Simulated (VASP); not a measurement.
OSZICAR of a VASP run on HgS (zinc blende):

File OSZICAR:
```
       N       E                     dE             d eps       ncg     rms          rms(c)
DAV:   1     0.968108391716E+02    0.96811E+02   -0.77226E+03  1270   0.100E+03
DAV:   2    -0.879353561658E+00   -0.97690E+02   -0.92503E+02  1417   0.260E+02
DAV:   3    -0.497262984615E+01   -0.40933E+01   -0.40777E+01  1427   0.546E+01
DAV:   4    -0.500400542189E+01   -0.31376E-01   -0.31370E-01  1382   0.497E+00
DAV:   5    -0.500449041268E+01   -0.48499E-03   -0.48499E-03  1447   0.602E-01    0.929E+00
DAV:   6    -0.456256903028E+01    0.44192E+00   -0.94187E-01  1813   0.149E+01    0.721E+00
DAV:   7    -0.455751777356E+01    0.50513E-02   -0.17380E-01  1247   0.342E+00    0.346E+00
DAV:   8    -0.455572805986E+01    0.17897E-02   -0.18891E-02  1347   0.200E+00    0.270E-01
DAV:   9    -0.455533289537E+01    0.39516E-03   -0.30219E-03  1402   0.910E-01    0.880E-02
DAV:  10    -0.455536924044E+01   -0.36345E-04   -0.27729E-04  1282   0.203E-01    0.745E-02
DAV:  11    -0.455537443592E+01   -0.51955E-05   -0.21339E-05  1422   0.376E-02    0.770E-02
DAV:  12    -0.455537568028E+01   -0.12444E-05   -0.19960E-06  1090   0.969E-03    0.603E-02
DAV:  13    -0.455539790169E+01   -0.22221E-04   -0.26092E-05  1237   0.416E-02    0.478E-02
DAV:  14    -0.455539722094E+01    0.68075E-06   -0.15871E-07  1006   0.457E-03
   1 F= -.45553972E+01 E0= -.45554602E+01  d E =-.455540E+01
       N       E                     dE             d eps       ncg     rms          rms(c)
DAV:   1    -0.455580860514E+01   -0.41070E-03   -0.80736E-03  1272   0.115E+00    0.161E-01
DAV:   2    -0.455547092040E+01    0.33768E-03   -0.79116E-04  1307   0.434E-01    0.583E-02
DAV:   3    -0.455543209578E+01    0.38825E-04   -0.11649E-04  1292   0.121E-01    0.525E-02
DAV:   4    -0.455542697967E+01    0.51161E-05   -0.70129E-06  1282   0.287E-02    0.740E-03
DAV:   5    -0.455542585584E+01    0.11238E-05   -0.23899E-06  1032   0.244E-02    0.318E-03
DAV:   6    -0.455542574468E+01    0.11116E-06   -0.26665E-07   636   0.720E-03
   2 F= -.45554257E+01 E0= -.45554886E+01  d E =-.285237E-04
```

Which electronic solver shows in the log?

It is blocked Davidson (ALGO = Normal, or the opening steps of other solvers). The INCAR had ALGO = Normal.

Can the final energy be trusted as converged?

The run converged. It stopped with EDIFF = 1E-6, NELM = 100, NSW = 60 and EDIFFG = -0.01 after 2 ionic steps (PBE GGA, plane waves, VASP's PBE PAW potentials (set 64)).

The compound is HgS in the zinc blende structure, metacinnabar; cinnabar is the stable form. This run relaxes it. Symmetry was kept, so distortions that lower it aren't found. The start is the result of an earlier pass.
